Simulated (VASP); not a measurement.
# LiCuH2 (CuAu-ordered zincblende type (invented)) (P-4m2) in VASP: further runs

Runs on LiCuH2 (CuAu-ordered zincblende type (invented)). Level: LDA. Tasks: relaxation of cell and atoms, relaxation of the atoms.

Everything below comes from runs of VASP 6.6.1. Logs are shortened: lines on timing, memory, paths and dates and some standing lists are left out, and cuts for length are marked.

**1. The cell of the first run**

It takes space group P-4m2 (No. 115, tetragonal). Conventional cell: a = 2.761 Å, b = 2.761 Å, c = 4.107 Å, α = 90.00°, β = 90.00°, γ = 90.00°. Li (site symmetry -4m2) has 4 H at 1.79 Å within 2.4 Å. Within 2.2 Å of Cu (site symmetry -4m2) lie 4 H at 1.66 Å. H (site symmetry 2mm) has 2 Cu at 1.66 Å and 2 Li at 1.79 Å within 2.2 Å.

**2. Relaxation of cell and atoms, LDA**

INCAR reads:

```
SYSTEM = LiCuH2
  PREC = Accurate
  ENCUT = 600
  EDIFF = 1E-7
  ISMEAR = 0
  SIGMA = 0.01
  LREAL = .FALSE.
  LASPH = .TRUE.
  NELM = 60
  ALGO = Normal
  ISIF = 3
  LWAVE = .FALSE.
  LCHARG = .FALSE.
  GGA = CA
  IBRION = 2
  NSW = 80
  EDIFFG = -0.001
```

KPOINTS reads:

```
Automatic mesh
0
G
  12 12 10
  0 0 0
```

POSCAR reads:

```
LiCuH2
1.0
    2.7610139673      0.0000000000      0.0000000000
    0.0000000000      2.7610139673      0.0000000000
    0.0000000000      0.0000000000      4.1066581195
Li Cu H
1 1 2
Direct
    0.0000000000      0.0000000000      0.0000000000
    0.5000000000      0.5000000000      0.5000000000
    0.0000000000      0.5000000000      0.2757411594
    0.5000000000      0.0000000000      0.7242588406
```

Potentials or basis: VASP PAW LDA potentials, release 64 (Li_sv, Cu, H).

The run is started by

```console
cat potpaw_LDA.64/Li_sv/POTCAR potpaw_LDA.64/Cu/POTCAR potpaw_LDA.64/H/POTCAR > POTCAR
mpirun -np 1 vasp_std > vasp.out
```

OUTCAR:

```text
SYSTEM = LiCuH2
   PREC = Accurate
   ENCUT = 600
   EDIFF = 1E-7
   ISMEAR = 0
   LREAL = .FALSE.
   LASPH = .TRUE.
   NELM = 60
   ISIF = 3
   GGA = CA
   IBRION = 2
   NSW = 80
   EDIFFG = -0.001

 ion  position               nearest neighbor table
   1  0.000  0.000  0.000-
   2  0.500  0.500  0.500-   3 1.66   4 1.66   4 1.66   3 1.66
   3  0.000  0.500  0.276-   2 1.66   2 1.66
   4  0.500  0.000  0.724-   2 1.66   2 1.66

  LATTYP: Found a simple tetragonal cell.
 ALAT       =     2.7610139673
 C/A-ratio  =     1.4873731782

  Lattice vectors:

 A1 = (   2.7610139673,   0.0000000000,   0.0000000000)
 A2 = (   0.0000000000,   2.7610139673,   0.0000000000)
 A3 = (   0.0000000000,   0.0000000000,   4.1066581195)

Analysis of symmetry for initial positions (statically):
=====================================================================
 Subroutine PRICEL returns:
 Original cell was already a primitive cell.

 Routine SETGRP: Setting up the symmetry group for a
 simple tetragonal supercell.

 Subroutine GETGRP returns: Found  8 space group operations
 (whereof  8 operations were pure point group operations)
 out of a pool of 16 trial point group operations.

The static configuration has the point symmetry D_2d.

Analysis of symmetry for dynamics (positions and initial velocities):
=====================================================================
 Subroutine PRICEL returns:
 Original cell was already a primitive cell.

 Routine SETGRP: Setting up the symmetry group for a
 simple tetragonal supercell.

 Subroutine GETGRP returns: Found  8 space group operations
 (whereof  8 operations were pure point group operations)
 out of a pool of 16 trial point group operations.

The dynamic configuration has the point symmetry D_2d.

 Subroutine INISYM returns: Found  8 space group operations
 (whereof  8 operations are pure point group operations),
 and found     1 'primitive' translations

----------------------------------------------------------------------------------------

                                     Primitive cell

  volume of cell :      31.3059

  direct lattice vectors                    reciprocal lattice vectors
     2.761013967  0.000000000  0.000000000     0.362185781  0.000000000  0.000000000
     0.000000000  2.761013967  0.000000000     0.000000000  0.362185781  0.000000000
     0.000000000  0.000000000  4.106658119     0.000000000  0.000000000  0.243507000

  length of vectors
     2.761013967  2.761013967  4.106658119     0.362185781  0.362185781  0.243507000

  position of ions in fractional coordinates (direct lattice)
     0.000000000  0.000000000  0.000000000
     0.500000000  0.500000000  0.500000000
     0.000000000  0.500000000  0.275741159
     0.500000000  0.000000000  0.724258841

  ion indices of the primitive-cell ions
   primitive index   ion index
                 1           1
                 2           2
                 3           3
                 4           4

----------------------------------------------------------------------------------------

 KPOINTS: Automatic mesh

Automatic generation of k-mesh.
 Grid dimensions read from file:
 generate k-points for:   12   12   10

 Generating k-lattice:

  Cartesian coordinates                     Fractional coordinates (reciprocal lattice)
     0.030182148  0.000000000  0.000000000     0.083333333  0.000000000  0.000000000
     0.000000000  0.030182148  0.000000000     0.000000000  0.083333333  0.000000000
     0.000000000  0.000000000  0.024350700     0.000000000  0.000000000  0.100000000

  Length of vectors
     0.030182148  0.030182148  0.024350700

  Shift w.r.t. Gamma in fractional coordinates (k-lattice)
     0.000000000  0.000000000  0.000000000

 Subroutine IBZKPT returns following result:
 ===========================================

 Found    168 irreducible k-points:

 Following reciprocal coordinates:
            Coordinates               Weight
  0.000000  0.000000  0.000000      1.000000
  0.083333  0.000000  0.000000      4.000000
  0.166667  0.000000  0.000000      4.000000
  0.250000  0.000000  0.000000      4.000000
  0.333333  0.000000  0.000000      4.000000
  0.416667  0.000000  0.000000      4.000000
[... 16 lines left out ...]
  0.333333  0.333333  0.000000      4.000000
  0.416667  0.333333  0.000000      8.000000
 [... further k-points ...]
   k-points           NKPTS =    168   k-points in BZ     NKDIM =    168   number of bands    NBANDS=     12
   number of dos      NEDOS =    301   number of ions     NIONS =      4
   total plane-waves  NPLWV =  20736
   dimension x,y,z NGX =    24 NGY =   24 NGZ =   36
   dimension x,y,z NGXF=    48 NGYF=   48 NGZF=   72
   ions per type =               1   1   2
   NGX,Y,Z   is equivalent  to a cutoff of  14.45, 14.45, 14.57 a.u.
   NGXF,Y,Z  is equivalent  to a cutoff of  28.90, 28.90, 29.15 a.u.
 SYSTEM =  LiCuH2
   PREC   = accura    normal or accurate (medium, high low for compatibility)
   ISTART =      0    job   : 0-new  1-cont  2-samecut
   ICHARG =      2    charge: 1-file 2-atom 10-const
   ISPIN  =      1    spin polarized calculation?
   LNONCOLLINEAR =      F non collinear calculations
   LSORBIT =      F    spin-orbit coupling
   LASPH  =      T    aspherical Exc in radial PAW
   ENCUT  =  600.0 eV  44.10 Ry    6.64 a.u.   5.51  5.51  8.20*2*pi/ulx,y,z
   NELM   =     60;   NELMIN=  2; NELMDL= -5     # of ELM steps
   EDIFF  = 0.1E-06   stopping-criterion for ELM
   LREAL  =      F    real-space projection
   EDIFFG = -.1E-02   stopping-criterion for IOM
   NSW    =     80    number of steps for IOM
   IBRION =      2    ionic relax: 0-MD 1-quasi-New 2-CG
   NFREE  =      1    steps in history (QN), initial steepest desc. (CG)
   ISIF   =      3    stress and relaxation
   ISYM   =      2    0-nonsym 1-usesym 2-fastsym
   POTIM  = 0.5000    time-step for ionic-motion
   TEBEG  =    0.0;   TEEND  =   0.0 temperature during run
   PSTRESS=    0.0 pullay stress
   NELECT =      16.0000    total number of electrons
   NUPDOWN=      -1.0000    fix difference up-down
   EMIN   =  10.00;   EMAX   =-10.00  energy-range for DOS
   EFERMI =   0.00;   METHOD = LEGACY
   ISMEAR =     0;   SIGMA  =   0.01  broadening in eV -4-tet -1-fermi 0-gaus
   EFERMI_NEDOS =   21; number of points for ismear=-14 and -15
   IALGO  =     38    algorithm
   IMIX   =      4    mixing-type and parameters
     AMIX     =   0.40;   BMIX     =  1.00
     AMIX_MAG =   1.60;   BMIX_MAG =  1.00
  volume/ion in A,a.u.               =       7.83        52.82
  Fermi-wavevector in a.u.,A,eV,Ry     =   1.308899  2.473461 23.309738  1.713217
  Thomas-Fermi vector in A             =   2.439535
   LORBIT       =      0    0 simple, 1 ext, 2 COOP (PROOUT), +10 PAW based schemes
   GGA     = CA    functional components
   LHFCALC =     F    Hartree Fock is set to
   AEXX    =    0.0000 exact exchange contribution
   IVDW    =     0    specifies the selected vdW correction
   LEPSILON=     F    determine dielectric tensor
   LRPA    =     F    only Hartree local field effects (RPA)
 conjugate gradient relaxation of ions
 non-spin polarized calculation
 Gauss-broadening in eV      SIGMA  =   0.01
  energy-cutoff  :      600.00
  volume of cell :       31.31
 maximum number of plane-waves:      1068
 NGX is ok and might be reduce to    24
   NGX = 11   NGY = 11   NGZ = 17

--------------------------------------- Ionic step        1  -------------------------------------------

 number of electron      16.0000017 magnetization

 Free energy of the ion-electron system (eV)
  ---------------------------------------------------
  ext. energy  EPLUGINS =         0.00000000
  ---------------------------------------------------
  free energy    TOTEN  =       -14.53102645 eV

  energy without entropy =      -14.53102645  energy(sigma->0) =      -14.53102645

------------------------ aborting loop because EDIFF is reached ----------------------------------------

  FORCE on cell =-STRESS in cart. coord.  units (eV):
  Direction    XX          YY          ZZ          XY          YZ          ZX
  --------------------------------------------------------------------------------------
  -------------------------------------------------------------------------------------
  Total        0.0796487      0.0796487      0.0622078      0.0000000      0.0000000      0.0000000
  in kB        4.0762769      4.0762769      3.1836837      0.0000000      0.0000000      0.0000000
  external PRESSURE =       3.7787459 kB  Pullay stress =       0.0000000 kB
[... 289 lines left out ...]
  energy  without entropy=      -14.5311722867  energy(sigma->0) =      -14.53117229

--------------------------------------- Ionic step        9  -------------------------------------------

 number of electron      16.0000019 magnetization

 Free energy of the ion-electron system (eV)
  ---------------------------------------------------
  ext. energy  EPLUGINS =         0.00000000
  ---------------------------------------------------
  free energy    TOTEN  =       -14.53117317 eV

  energy without entropy =      -14.53117317  energy(sigma->0) =      -14.53117317

 E-fermi :   3.4589     XC(G=0): -10.5286

 val. band max:        3.3227340414   @ k =   0.2500   0.2500   0.0000
 cond. band min:       3.5322834277   @ k =   0.5000   0.0000   0.5000
 fundamental gap:      0.2095493863
 Fermi energy:         3.4589192086

 k-point     1 :       0.0000    0.0000    0.0000
  band No.  band energies     occupation
      1     -41.0114      2.00000
      2      -5.7214      2.00000
      3      -1.8569      2.00000
      4       0.1025      2.00000
      5       0.9320      2.00000
      6       0.9320      2.00000
      7       1.2726      2.00000
      8       1.3300      2.00000
      9       8.2527      0.00000
     10      13.3398      0.00000
     11      13.3763      0.00000
     12      13.3763      0.00000
[... 331 lines left out ...]
 k-point    24 :       0.4167    0.3333    0.0000
  band No.  band energies     occupation
      1     -40.9719      2.00000
      2      -2.0791      2.00000
      3      -1.5463      2.00000
      4       0.0946      2.00000
      5       0.5914      2.00000
      6       0.8746      2.00000
      7       1.3325      2.00000
      8       2.6800      2.00000
      9       8.1378      0.00000
     10       9.4140      0.00000
     11      10.2965      0.00000
     12      11.4519      0.00000

 [... further k-points ...]

------------------------ aborting loop because EDIFF is reached ----------------------------------------

  FORCE on cell =-STRESS in cart. coord.  units (eV):
  Direction    XX          YY          ZZ          XY          YZ          ZX
  --------------------------------------------------------------------------------------
  -------------------------------------------------------------------------------------
  Total       -0.0006975     -0.0006975     -0.0039085      0.0000000      0.0000000      0.0000000
  in kB       -0.0355987     -0.0355987     -0.1994837      0.0000000      0.0000000      0.0000000
  external PRESSURE =      -0.0902270 kB  Pullay stress =       0.0000000 kB
[... 19 lines left out ...]
  FREE ENERGIE OF THE ION-ELECTRON SYSTEM (eV)
  ---------------------------------------------------
  free  energy   TOTEN  =       -14.5311731681 eV

  energy  without entropy=      -14.5311731681  energy(sigma->0) =      -14.53117317

 reached required accuracy - stopping structural energy minimisation
```

Run time: 9.1 min. Hardware: 1 thread of AMD EPYC 7R43 (Zen 3), shared host; peak memory 0.17 GiB.

What came out:

```yaml
Free_energy: -14.5312 eV
Relaxed_volume: 7.85 Å³/atom
Relaxed_cell: a = 2.764 Å, b = 2.764 Å, c = 4.108 Å, α = 90.00°, β = 90.00°, γ = 90.00°
Space_group_after_relaxing_to_0.1_Å: P-4m2 (No. 115)
Energy_gained_by_relaxing: 0.0 meV/atom
Ionic_steps: 9
Pressure_after_relaxing: 0.0 GPa
Band_gap_on_the_k_mesh: 0.21 eV (least direct gap 1.80 eV)
```

The path:
```tsv
step	energy change (eV)	largest force (eV/Å)	pressure (GPa)	volume (Å³)
1	0.0000	0.0251	0.38	31.31
2	-0.0001	0.0104	0.04	31.39
3	-0.0001	0.0070	-0.01	31.41
4	-0.0001	0.0055	-0.04	31.42
5	-0.0001	0.0060	-0.04	31.42
6	-0.0001	0.0065	-0.04	31.41
7	-0.0001	0.0047	-0.01	31.41
8	-0.0001	0.0011	0.00	31.40
9	-0.0001	0.0001	-0.01	31.39
```

Final structure:
```cif
data_structure
_symmetry_space_group_name_H-M 'P 1'
_symmetry_Int_Tables_number 1
_cell_length_a 2.7642
_cell_length_b 2.7642
_cell_length_c 4.1084
_cell_angle_alpha 90.000
_cell_angle_beta 90.000
_cell_angle_gamma 90.000
_cell_volume 31.39
loop_
_atom_site_label
_atom_site_type_symbol
_atom_site_fract_x
_atom_site_fract_y
_atom_site_fract_z
_atom_site_occupancy
Li1 Li 0.00000 0.00000 0.00000 1
Cu1 Cu 0.50000 0.50000 0.50000 1
H1 H 0.00000 0.50000 0.27505 1
H2 H 0.50000 0.00000 0.72495 1
```

Levels at points of the mesh, in eV from the valence-band top:
```
           k point  band 5  band 6  band 7  band 8  band 9  band 10  band 11  band 12
(0.00, 0.00, 0.00)   -2.39   -2.39   -2.05   -1.99    4.93    10.02    10.05    10.05
(0.50, 0.00, 0.00)   -2.44   -2.42   -2.32   -1.26    3.05     4.99     7.20     9.15
(0.50, 0.50, 0.00)   -2.53   -1.79   -1.38   -1.38    3.55     7.07     8.83     8.86
(0.00, 0.00, 0.50)   -2.79   -2.42   -2.42   -1.99    8.71     9.05    12.42    12.42
(0.50, 0.00, 0.50)   -2.41   -2.34   -2.27   -1.81    0.21     3.43    13.43    14.01
(0.50, 0.50, 0.50)   -2.29   -1.79   -0.50   -0.50    4.53     4.53     4.91     5.53
```

Caveat: the cutoff is under 1.25 times the usual one of these potentials, so pressure, stress and relaxed cells hold a basis-set (Pulay) error.

**3. Relaxation of the atoms, LDA (strain zz of +0.005)**

INCAR reads:

```
SYSTEM = LiCuH2
  ALGO = Normal
  EDIFF = 1E-7
  EDIFFG = -0.002
  ENCUT = 520
  IBRION = 2
  ISIF = 2
  ISMEAR = 0
  LASPH = .True.
  LCHARG = .False.
  LREAL = .False.
  LWAVE = .False.
  NELM = 100
  NSW = 50
  PREC = Accurate
  SIGMA = 0.01
```

KPOINTS reads:

```
k-points
0
Gamma
  10 10 8
  0 0 0
```

POSCAR reads:

```
LiCuH2
1.0
    2.7604557179      0.0000000000      0.0000000000
    0.0000000000      2.7604557179      0.0000000000
    0.0000000000      0.0000000000      4.1297248518
Li Cu H
1 1 2
Direct
    0.0000000000      0.0000000000      0.0000000000
    0.5000000000      0.5000000000      0.5000000000
    0.0000000000      0.5000000000      0.2756865592
    0.5000000000      0.0000000000      0.7243134408
```

Potentials or basis: VASP PAW LDA potentials, release 64 (Li_sv, Cu, H).

The run is started by

```console
cat potpaw_LDA.64/Li_sv/POTCAR potpaw_LDA.64/Cu/POTCAR potpaw_LDA.64/H/POTCAR > POTCAR
mpirun -np 1 vasp_std > vasp.out
```

OUTCAR:

```text
SYSTEM = LiCuH2
   EDIFF = 1E-7
   EDIFFG = -0.002
   ENCUT = 520
   IBRION = 2
   ISIF = 2
   ISMEAR = 0
   LASPH = .True.
   LREAL = .False.
   NELM = 100
   NSW = 50
   PREC = Accurate

 ion  position               nearest neighbor table
   1  0.000  0.000  0.000-
   2  0.500  0.500  0.500-   3 1.66   4 1.66   4 1.66   3 1.66
   3  0.000  0.500  0.276-   2 1.66   2 1.66
   4  0.500  0.000  0.724-   2 1.66   2 1.66

  LATTYP: Found a simple tetragonal cell.
 ALAT       =     2.7604557179
 C/A-ratio  =     1.4960301029

  Lattice vectors:

 A1 = (   2.7604557179,   0.0000000000,   0.0000000000)
 A2 = (   0.0000000000,   2.7604557179,   0.0000000000)
 A3 = (   0.0000000000,   0.0000000000,   4.1297248518)

Analysis of symmetry for initial positions (statically):
[... 277 lines left out ...]
      4       0.0885      2.00000
      5       0.9240      2.00000
      6       0.9240      2.00000
      7       1.2178      2.00000
      8       1.3239      2.00000
      9       8.1551      0.00000
     10      13.3670      0.00000
     11      13.4258      0.00000
     12      13.4258      0.00000
[... 331 lines left out ...]
 k-point    24 :       0.2000    0.0000    0.1250
  band No.  band energies     occupation
      1     -41.0345      2.00000
      2      -5.0124      2.00000
      3      -1.9313      2.00000
      4       0.2069      2.00000
      5       0.4458      2.00000
      6       0.9446      2.00000
      7       1.1703      2.00000
      8       2.0529      2.00000
      9       7.7432      0.00000
     10       9.7639      0.00000
     11      12.5759      0.00000
     12      14.4595      0.00000

 [... further k-points ...]

------------------------ aborting loop because EDIFF is reached ----------------------------------------

  FORCE on cell =-STRESS in cart. coord.  units (eV):
  Direction    XX          YY          ZZ          XY          YZ          ZX
  --------------------------------------------------------------------------------------
  -------------------------------------------------------------------------------------
  Total       -0.0157633     -0.0157633     -0.0796023      0.0000000      0.0000000      0.0000000
  in kB       -0.8025563     -0.8025563     -4.0527858      0.0000000      0.0000000      0.0000000
  external PRESSURE =      -1.8859661 kB  Pullay stress =       0.0000000 kB
[... 19 lines left out ...]
  FREE ENERGIE OF THE ION-ELECTRON SYSTEM (eV)
  ---------------------------------------------------
  free  energy   TOTEN  =       -14.5304005972 eV

  energy  without entropy=      -14.5304005972  energy(sigma->0) =      -14.53040060

 reached required accuracy - stopping structural energy minimisation
```

OSZICAR:

```text
N       E                     dE             d eps       ncg     rms          rms(c)
DAV:   1     0.656864277285E+02    0.65686E+02   -0.69393E+03  2520   0.175E+03
DAV:   2    -0.137804357355E+02   -0.79467E+02   -0.73365E+02  2588   0.271E+02
DAV:   3    -0.171522852753E+02   -0.33718E+01   -0.32426E+01  3308   0.690E+01
[... 18 lines left out ...]
       N       E                     dE             d eps       ncg     rms          rms(c)
DAV:   1    -0.145304018849E+02   -0.15451E-04   -0.15098E-03  2596   0.292E-01    0.110E-02
DAV:   2    -0.145304013790E+02    0.50587E-06   -0.28234E-05  3168   0.503E-02    0.660E-03
DAV:   3    -0.145304006591E+02    0.71990E-06   -0.22998E-06  3100   0.322E-02    0.224E-03
DAV:   4    -0.145304005972E+02    0.61921E-07   -0.39542E-07  3192   0.226E-02
   3 F= -.14530401E+02 E0= -.14530401E+02  d E =-.275158E-04
```

CONTCAR:

```text
LiCuH2
   1.00000000000000
     2.7604557179000002    0.0000000000000000    0.0000000000000000
     0.0000000000000000    2.7604557179000002    0.0000000000000000
     0.0000000000000000    0.0000000000000000    4.1297248517999998
  Li              Cu              H
     1     1     2
Direct
     0.0000000000000000    0.0000000000000000    0.0000000000000000
     0.5000000000000000    0.5000000000000000    0.5000000000000000
     0.0000000000000000    0.5000000000000000    0.2751497515473758
     0.5000000000000000    0.0000000000000000    0.7248502484526242

  0.00000000E+00  0.00000000E+00  0.00000000E+00
  0.00000000E+00  0.00000000E+00  0.00000000E+00
  0.00000000E+00  0.00000000E+00  0.00000000E+00
  0.00000000E+00  0.00000000E+00  0.00000000E+00
```

It took 1.8 min on 1 thread of AMD EPYC 7R43 (Zen 3), shared host; peak memory 0.13 GiB.

Results:

* Free energy: -14.5304 eV
* Energy gained by relaxing: 0.0 meV/atom
* Ionic steps: 3
* Band gap on the k mesh: 0.21 eV (least direct gap 1.85 eV)

Final structure:
```yaml
crystal:
  lattice:
    - [2.76046, 0.00000, 0.00000]
    - [0.00000, 2.76046, 0.00000]
    - [0.00000, 0.00000, 4.12972]
  atoms:
    - { symbol: Li, position: [0.00000, 0.00000, 0.00000] }
    - { symbol: Cu, position: [0.50000, 0.50000, 0.50000] }
    - { symbol: H, position: [0.00000, 0.50000, 0.27515] }
    - { symbol: H, position: [0.50000, 0.00000, 0.72485] }
```

Levels at points of the mesh, in eV from the valence-band top:
```tsv
k point	band 5	band 6	band 7	band 8	band 9	band 10	band 11	band 12
(0.00, 0.00, 0.00)	-2.39	-2.39	-2.10	-1.99	4.84	10.05	10.11	10.11
(0.50, 0.00, 0.00)	-2.44	-2.42	-2.32	-1.26	3.00	4.94	7.11	9.09
(0.50, 0.50, 0.00)	-2.54	-1.79	-1.37	-1.37	3.58	7.08	8.79	8.80
(0.00, 0.00, 0.50)	-2.80	-2.43	-2.43	-1.99	8.69	8.99	12.45	12.45
(0.50, 0.00, 0.50)	-2.42	-2.34	-2.27	-1.81	0.21	3.41	13.30	13.89
(0.50, 0.50, 0.50)	-2.30	-1.79	-0.50	-0.50	4.53	4.53	4.92	5.54
```

Caveat: the cell differs from its parent crystal (strain zz of +0.005); the cutoff is under 1.25 times the usual one of these potentials, so pressure, stress and relaxed cells hold a basis-set (Pulay) error. A k mesh can miss the band edges.
